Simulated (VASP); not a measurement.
```
CELL_PARAMETERS angstrom
      1.56950    -2.78583     0.00000
      1.56950     2.78583     0.00000
      0.00000     0.00000     3.42339
ATOMIC_POSITIONS crystal
  Hf 0.00000 0.00000 0.00000
  B  0.33333 0.66667 0.50000
  B  0.67318 0.33985 0.50000
```

The base run (VASP): PBE GGA, plane waves, VASP's PBE PAW potentials (set 64). Run with 520 eV cut-off, 10×10×8 Γ-centred mesh, first-order Methfessel-Paxton smearing of 0.10 eV, potentials Hf_pv B.

The base run took about 40 core-seconds. The timings are rough (shared machines, no repeats); factors under 2 mean little.

Pressures at a finite cut-off, here 520 eV, hold a Pulay part, which wasn't tested here.

```tsv
setting	cost over the base run	electronic steps	pressure (GPa)
GGA = RE	within a factor of 2	13	1.88
GGA = RP	within a factor of 2	13	2.88
GGA = PS	within a factor of 2	13	-6.56
base run	reference	13	-1.17
GGA = 91	within a factor of 2	13	-0.39
IVDW = 13	within a factor of 2	13	-6.91
GGA removed, LMIXTAU = .TRUE., METAGGA = TPSS	(withheld)	(withheld)	(withheld)
```

Problem. Complete the blanks.

Solution. 
- GGA removed, LMIXTAU = .TRUE., METAGGA = TPSS, cost over the base run: about 6 times
- GGA removed, LMIXTAU = .TRUE., METAGGA = TPSS, electronic steps: 18
- GGA removed, LMIXTAU = .TRUE., METAGGA = TPSS, pressure (GPa): -4.18

Left out are runs that failed, have no time on record or changed the cell.

The compound is HfB2 in the AlB2 type structure. The cell was not relaxed at this level, it is distorted from the ideal structure.
